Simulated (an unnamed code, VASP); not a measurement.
# One calculation of ZnCu3, two programs

```
Zn Cu
1.0
     4.67290    0.00000    0.00000
     0.00000    4.67290    0.00000
     0.00000    0.00000    4.67290
Zn Cu
2 6
Direct
  0.00000 0.00000 0.00000
  0.50000 0.50000 0.50000
  0.00000 0.50000 0.25000
  0.00000 0.50000 0.75000
  0.25000 0.00000 0.50000
  0.75000 0.00000 0.50000
  0.50000 0.75000 0.00000
  0.50000 0.25000 0.00000
```

Alike in both runs: functional PBE; k mesh 4 × 4 × 4; occupations gaussian, width 0.1 eV; no spin polarisation.

The unnamed code relaxed the structure, and its values are those at the end. VASP's run is a single point on that final structure, the one shown.

|  | VASP | unnamed code |
| --- | --- | --- |
| version | VASP 6.6.1 | unnamed code |
| potentials or method | VASP PAW PBE potentials, release 64 (Zn, Cu), cutoff 600 eV | scalar-relativistic, plane waves, PAW |
| valence electrons in the cell | 90 | 138 |

The unnamed code gave:

* gap on the k mesh at the Fermi level (eV): none
* pressure (GPa): 0.2

Problem. What did VASP give for the same quantities?

Solution. gap on the k mesh at the Fermi level (eV): none; pressure (GPa): 0.8.

A gap of «none» marks a metal or a gap that the smearing closes. With one functional, cell and mesh, what is left measures potentials, basis and numerics. VASP's potentials hold 90 valence electrons a cell and the unnamed code's 138, so a difference there can come from the potentials and not from the codes.

Run times:

- unnamed code: 48 s of wall time on 1 thread (processor not recorded), started by `dft run input.yaml --threads 1 --pin off --max-ram 2560MiB --backend cpu --events-out ev --progress --plain --runs-dir out`.

Each time is that of a single run on a shared host, so it is rough. The unnamed code's time covers its whole relaxation, of 4 steps. The unnamed code was a development build. These times show the scale of the cost.
